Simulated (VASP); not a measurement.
CrSb (relaxed from the zinc blende structure, space group F-43m): computed properties

All values below come from PBEsol GGA, VASP's PBE PAW potentials (set 64) (plane waves; VASP).

```json
{
 "space_group": "F-43m (216)",
 "cell": "a = 6.0158 Å, b = 6.0158 Å, c = 6.0158 Å, α = 90.00°, β = 90.00°, γ = 90.00°",
 "volume_per_atom": "27.21 Å³/atom",
 "band gap (over mesh and band path)": "none (metal, semimetal or under 0.01 eV)",
 "cell_moment": "3.00 μB",
 "density": "5.30 g/cm³"
}
```

```
CrSb
1.0
    0.00000     3.00789     3.00789
    3.00789     0.00000     3.00789
    3.00789     3.00789     0.00000
Cr Sb
1 1
Direct
  0.00000   0.00000   0.00000
  0.25000   0.25000   0.25000
```
Starting moments (μB, in the order of the record's atoms Cr Sb): 3.1 -0.2.

Unless said otherwise, spin-orbit coupling is left out, though it shifts the bands of the heavy elements here.

The structure was generated: CrSb was put into the zinc blende type (F-43m), which need not be its known phase. It was relaxed first, which changed the volume by -18 %. Symmetry was kept, so distortions that lower it aren't found.
